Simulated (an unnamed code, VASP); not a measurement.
# InSn2SbH2 (H-SnSn-H chair under honeycomb InSb, AC): VASP beside the unnamed code

Wanted: the spread between two codes on one cell, functional and k mesh. Of the first pair: The structure shown is the start of the unnamed-code relaxation below; VASP solves that cell, so the two are compared at the walk's first step.

Method: plane waves, with VASP 6.6.1 beside it; PBEsol with D3(BJ), in the unnamed code.

## (1) Set-up

The cell holds 6 atoms: 2 H, 2 Sn, 1 Sb and 1 In. Its edges and angles: a = 4.619 Å, b = 4.618 Å, c = 46.427 Å, α = 90.0°, β = 90.0°, γ = 120.0°. Vacuum lies along c.

## (2) the unnamed code: relaxation, PBEsol with D3(BJ)

The unnamed code runs on its default PAW (the set named soft_2) files.

The two programs are compared at the cell with which this relaxation starts, whose forces are those of its first step.

The input, input.yaml:

```yaml
crystal:
  lattice:
    - [4.6185, 0.0, 0.0]
    - [-2.30925, 3.9997383274, 0.0]
    - [0.0, 0.0, 46.4266666657]
  atoms:
    - { symbol: H, position: [0.6666666667, 0.3333333333, 0.4167863297] }
    - { symbol: Sn, position: [0.6666666667, 0.3333333333, 0.4534032165] }
    - { symbol: Sn, position: [0.3333333333, 0.6666666667, 0.4733630098] }
    - { symbol: H, position: [0.3333333333, 0.6666666667, 0.5099798966] }
    - { symbol: Sb, position: [0.3333333333, 0.6666666667, 0.5670591614] }
    - { symbol: In, position: [0.0, 0.0, 0.5832136703] }
  periodic: [true, true, false]
kpoints:
  mp_grid: { grid: [12, 12, 1] }
hamiltonian:
  xc: pbesol
  dispersion: d3bj
scf:
  occupations: { method: fermi_dirac, width: 0.05 }
  convergence: { dr2_threshold: 1.0e-09 }
relax:
  f_tol: 0.004
  max_steps: 90
  cell: {}
output:
  write_potential: true
  write_density: true
  volumetric_format: npy
```

Command:

```console
> dft run input.yaml --threads 4 --pin off --max-ram 6144MiB --backend cpu --events-out ev --progress --plain --runs-dir out
```

Numbers of over 12 decimals in the logs are rounded to 6 here.

Output:

```text
Warning: relax.cell: scf.convergence.dr2_threshold = 1e-9 eV is looser than the 1.90940077217e-10 eV advised for a relaxation that steers and ends on the stress (1e-10 eV for each atom of the cell: 6, times the square of relax.cell.stress_2d_tol = 0.05 N/m over 17.7 Å (the atoms' height at the walk's start and 5 Å past either face), 2.821e-2 GPa, over a crystal's default 0.05). What an SCF threshold leaves in a stress goes as its square root, and in the free energy as the threshold itself, and one threshold admits the most on a small cell: [figures from the program's tests cut] Set scf.convergence.dr2_threshold to 1.90940077217e-10 eV or tighter. [rest of the remark cut]
Engine: dft, x86_64-unknown-linux-gnu
Pseudopotentials: kind: paw
Pseudopotential: H, paw, valence charge 1, recommended cutoff 420 eV (normal), H.paw
Pseudopotential: Sn, paw, valence charge 14, recommended cutoff 420 eV (normal), Sn.paw
Pseudopotential: Sb, paw, valence charge 15, recommended cutoff 420 eV (normal), Sb.paw
Pseudopotential: In, paw, valence charge 13, recommended cutoff 420 eV (normal), In.paw
Functional definition: PBEsol
  exchange = pbesol_x
  correlation = pbesol_c
Crystal: 6 atoms, lattice volume = 857.630 Å³
Basis set: ecut = 420 eV, 16877 PW (Γ), exchange–correlation on 64×64×640 points (8 copies of the dense FFT grid, shifted against one another)
Bands: 35, of which v1, the nominal top of the filled ones, is band 29 counted from 1 (28 counted from 0)
Symmetry: 6 space group operations
Space group: P3m1 (ITA 156), of the structure as read, at distance tolerance 9.5e-5 Å
k-points: 19 of 144 (time reversal used)
Non-local potential: H, projectors of the file, l = 0: 2, l = 1: 1
Non-local potential: Sn, projectors of the file, l = 0: 2, l = 1: 2, l = 2: 2, l = 3: 2
Non-local potential: Sb, projectors of the file, l = 0: 2, l = 1: 2, l = 2: 2, l = 3: 2
Non-local potential: In, projectors of the file, l = 0: 2, l = 1: 2, l = 2: 2, l = 3: 2
PAW form: soft (Blöchl's): semilocal exchange-correlation on the pseudo side does not see the compensation charge
PAW frozen core: Sn, regenerated for the run's functional, and the local potential with it (the file was generated under x = pbe(κ = 0.804, μ = 0.219515), c = pbe(β = 0.066725))
PAW frozen core: Sb, regenerated for the run's functional, and the local potential with it (the file was generated under x = pbe(κ = 0.804, μ = 0.219515), c = pbe(β = 0.066725))
PAW frozen core: In, regenerated for the run's functional, and the local potential with it (the file was generated under x = pbe(κ = 0.804, μ = 0.219515), c = pbe(β = 0.066725))
PAW one-centre angular grid: H, 110 points (default); XC on 64 Gauss nodes
PAW one-centre angular grid: Sn, 590 points (default); XC on 64 Gauss nodes
PAW one-centre angular grid: Sb, 590 points (default); XC on 64 Gauss nodes
PAW one-centre angular grid: In, 590 points (default); XC on 64 Gauss nodes
Initial density: superposition of atomic densities (neutral atoms: chi_scale 0, normalization atom), corrected by the library's trained network
Initial wavefunctions: pseudopotential atomic-orbital guess
Functional: x = pbesol(κ = 0.804, μ = 0.123457), c = pbesol(β = 0.046)
SCF iter   1: F=—  HF=-23863.391789 eV  |F-HF|=—  |Δ(HF+E_count)|=         —  Δρ=1.86e-3  dr2=5.78e-2  ethr=1.77e-3  ⟨swp⟩=13.8  Hψ=4311  notcnv=0  defer=2
preconditioner: auto → Resta (q_TF=auto, 1.741 Å⁻¹)  ε∞=1.5  [insulator: Δε(μ)=0.398 eV  Ē_g=7.257 eV  σ=0.050 eV  W_gap=0.96  n_scr=90 (ndim 8)  ℏωp=5.4 eV  f_vac=0.774  D(μ)=0.02/eV (n_scr^D=0)  ε∞_Penn≈1.5  vacuum switching on, ρ_ref=3.8e-3 e/Å³]
SCF iter   2: F=—  HF=-23863.387292 eV  |F-HF|=—  |Δ(HF+E_count)|=   4.50e-3  Δρ=8.19e-4  dr2=4.76e-2  ethr=9.96e-5  ⟨swp⟩=4.3  Hψ=1394  notcnv=0  defer=18
preconditioner: auto → LDOS  [insulator: Δε(μ)=0.515 eV  Ē_g=7.233 eV  σ=0.050 eV  W_gap=0.72  n_scr=90 (ndim 8)  ℏωp=5.4 eV  f_vac=0.773  D(μ)=0.21/eV (n_scr^D=2)  ε∞_Penn≈1.6  β→1.0]
SCF iter   3: F=—  HF=-23863.386483 eV  |F-HF|=—  |Δ(HF+E_count)|=   8.09e-4  Δρ=5.84e-4  dr2=1.97e-2  ethr=8.20e-5  ⟨swp⟩=4.9  Hψ=1692  notcnv=0  defer=17
SCF iter   4: F=—  HF=-23863.383814 eV  |F-HF|=—  |Δ(HF+E_count)|=   2.67e-3  Δρ=1.56e-4  dr2=7.89e-4  ethr=3.40e-5  ⟨swp⟩=2.6  Hψ=946  notcnv=0  defer=18
[...]
SCF 6 converged in 7 iterations: F = -23863.427143 eV  dr2 = 1.25e-10
relax step   6: F+E_penalty+E_count = -23863.42714321 eV  Δ(F+E_penalty+E_count) = -1.429e-5 eV  max|allowed force component| = 1.608e-3 eV/Å  Δτ_max = 0.0039 Å  P = +0.005 N/m  Ω = 844.874 Å³  energy of the carried Pulay correction = +7.160e-4 eV  fix = [c, alpha, beta]  reactions: c +0.000 N/m  (7 SCF iters, accepted)
Initial wavefunctions: pseudopotential atomic-orbital guess (no wavefunctions were taken with the density)
iter 1 solved again at ethr=3.71e-7 eV; its pass at ethr=3.10e-3 eV (dr2=2.15e-4 eV) is discarded
SCF iter   1: F=—  HF=-23863.426355 eV  |F-HF|=—  |Δ(HF+E_count)|=         —  Δρ=1.03e-5  dr2=1.30e-7  ethr=3.71e-7  ⟨swp⟩=5.2  Hψ=6841  notcnv=0
eigensolver tolerance schedule: the retry pair's looser diagonalisation over-reported the residual by 1654.34 of it (diagonalisation noise at 0.25 of the residual, at the tolerance the schedule requests for it); recorded, not acted on — ethr = c·dr2/N_el stays at c = 1.0e-1
preconditioner: auto → Resta (q_TF=auto, 1.746 Å⁻¹)  ε∞=1.6  [insulator: Δε(μ)=0.450 eV  Ē_g=7.301 eV  σ=0.050 eV  W_gap=0.98  n_scr=90 (ndim 8)  ℏωp=5.4 eV  f_vac=0.772  D(μ)=0.01/eV (n_scr^D=0)  ε∞_Penn≈1.6  vacuum switching on, ρ_ref=3.9e-3 e/Å³]
SCF iter   2: F=—  HF=-23863.426449 eV  |F-HF|=—  |Δ(HF+E_count)|=   9.45e-5  Δρ=5.04e-6  dr2=3.49e-8  ethr=2.24e-10  ⟨swp⟩=4.4  Hψ=2028  notcnv=0
SCF iter   3: F=—  HF=-23863.426450 eV  |F-HF|=—  |Δ(HF+E_count)|=   1.09e-7  Δρ=1.73e-6  dr2=4.81e-9  ethr=6.02e-11  ⟨swp⟩=2.7  Hψ=1184  notcnv=0
SCF iter   4: F=—  HF=-23863.426450 eV  |F-HF|=—  |Δ(HF+E_count)|=   1.56e-8  Δρ=3.14e-7  dr2=5.42e-9  ethr=1.72e-12  ⟨swp⟩=20.4  Hψ=5911  notcnv=0
SCF iter   5: F=-23863.426450 eV  HF=-23863.426450 eV  |F-HF|=2.98e-10  |Δ(HF+E_count)|=  6.91e-10  Δρ=1.36e-7  dr2=2.05e-10  ethr=1.72e-12  ⟨swp⟩=8.4  Hψ=4178  notcnv=0
SCF 7 converged in 5 iterations: F = -23863.426450 eV  dr2 = 2.05e-10
relax step   7: F+E_penalty+E_count = -23863.42644958 eV  Δ(F+E_penalty+E_count) = +6.936e-4 eV  max|allowed force component| = 1.657e-3 eV/Å  Δτ_max = 0.0000 Å  P = +0.003 N/m  Ω = 844.874 Å³  fix = [c, alpha, beta]  reactions: c +0.000 N/m  stress off target by 3.08e-3 N/m on what of the cell is left free  SCF on the basis re-selected at this cell (its energy is not comparable with the rows above)  (5 SCF iters)
basis re-selected at this cell: Δ(F+E_penalty+E_count) = +6.936e-4 eV, ΔP = -0.002 N/m vs the last step (what re-selecting the basis moved, of the pressure what is left beyond the Pulay correction that the steps carried, after the strain that the cell walked since its last selection, with what the two solves' SCF thresholds leave and, on support functions, any second-order correction that the steps lacked; it is no m [...]
WARN: The output density's exchange-correlation potential varies sharply where the density is thin. Do not read a vacuum level from v_tot or v_xc, or from such a field of the output density. On a cell that repeats whose density bears no net charge and no dipole along the vacuum's axis use v_es (v_loc + v_h of the components); under efield.dipole_correction with no amplitude use v_es + v_field, which holds any externa [...]
SCF converged after 5 iterations
Free energy (F): -23863.426450 eV
Harris-Foulkes:  -23863.426450 eV  (|F-HF|=2.98e-10)
Internal energy: -23863.426313 eV  (E = F + TS)
E sigma→0 (E₀):  -23863.426381 eV
Entropy (-TS):   -0.000137 eV (-0.023 meV/atom)
Fermi energy:    -4.285983 eV
--- Per-component energies (eV) ---
  E_band       = -1183.987786
  E_kinetic    = 850.987261
  E_local      = -148593.053831  (includes V_loc(G=0)·N_el)
  E_nonlocal   = 675.220181
  E_hartree    = 73903.338174
  E_xc         = -1123.482899
  E_vxc        = -408.864389  (∫ρ·V_xc dr)
  E_paw        = -16719.209199  (= ΣΔE_a)
  E_vpaw       = -1514.951527  (= ΣTr[D̂ρ^β])
  E_aug_tail   = -0.002143  (compensation charges beyond the density's cutoff)
  E_ewald      = 67142.416088
  E_disp       = -0.777383  (pairwise vdW)
  E_core_change = 1.137439  (= ΣΔE_core)
  E_smearing   = -0.000137  (= −TS)
  E_closure    = 0.000000  (closes the sum)
  Σ components = -23863.426450   (vs F -23863.426450, Δ=0.00e0)
--- Forces (eV/Å), atoms counted from 1 ---
  atom   1  H      0.00000000    -0.00000000    -0.00051192
  atom   2  Sn     0.00000000     0.00000000    -0.00017492
  atom   3  Sn     0.00000000    -0.00000000    -0.00107797
  atom   4  H      0.00000000     0.00000000     0.00133336
  atom   5  Sb     0.00000000     0.00000000    -0.00122063
  atom   6  In     0.00000000    -0.00000000     0.00165759
  max |Σ_I F_I| component: 5.51e-6 eV/Å
--- 2D stress c σ (N/m, compression-positive) ---
        0.003081       0.000000      -0.000000
        0.000000       0.003081       0.000000
       -0.000000       0.000000       0.000000
  P = ½ c Tr σ = 0.0031 N/m
--- Band table (eV; the first three rows and the last of 19) ---
  k-point 0: bands = [... 25 lower, -4.9142, -4.9142, -4.5331, -4.5331, -4.0832, -3.7131, -2.0886, -1.0634, ... 2 higher]
  k-point 1: bands = [... 25 lower, -5.5282, -5.2676, -5.0322, -4.6689, -3.4208, -3.0364, -2.0612, -1.1769, ... 2 higher]
  k-point 2: bands = [... 25 lower, -6.3374, -5.7973, -5.3134, -4.9814, -2.9001, -2.5428, -2.0298, -1.0032, ... 2 higher]
  k-point 18: bands = [... 25 lower, -7.4537, -7.2665, -7.2415, -4.8460, -3.6606, -1.0358, -0.7494, -0.6053, ... 2 higher]
  the weakly bound empty levels are not read free of the cell's end (no_gap_told)
--- Relaxed structure (6 steps of the walk, 5 accepted, 1 SCFs on fresh bases) ---
  F+E_penalty+E_count = -23863.42644958 eV   max|allowed force component| = 1.657e-3 eV/Å   (the final SCF, on the basis selected at the relaxed cell)
  cell:  # Å, volume = 844.8737 Å³
    - [4.584023, 0.0, 0]
    - [-2.292012, 3.969881, 0]
    - [0, 0, 46.4266666657]
  atoms:
    - { symbol: H, position: [0.666667, 0.333333, 0.416605] }
    - { symbol: Sn, position: [0.666667, 0.333333, 0.453792] }
    - { symbol: Sn, position: [0.333333, 0.666667, 0.472000] }
    - { symbol: H, position: [0.333333, 0.666667, 0.509510] }
    - { symbol: Sb, position: [0.333333, 0.666667, 0.567590] }
    - { symbol: In, position: [-1.826847328277029e-17, -2.4201135180996126e-17, 0.584309] }
```

Wall time 84 s (4 threads of Intel Xeon Platinum 8375C at 2.90GHz (Ice Lake), shared host); peak memory 1.5 GiB.

The column dr2 measures how far the density is from self-consistency, as an energy; F and HF (Harris–Foulkes) agree once it is small.

[end of part 1 of 2]

[Lines on the potential files, build, host, timing and source positions are cut from VASP's logs without a mark.]

[Logs are printed without paths, hosts, clocks, repeated set-up lines and the standing remarks that a program may print on its own settings, such as how far it seeks lower states.]

[Hosts, paths, dates, database ids (printed as entryN), source tags and the programs' standing remarks are cut or masked in the printed files.]

[VASP runs that did not converge can be left out without a line of their own.]
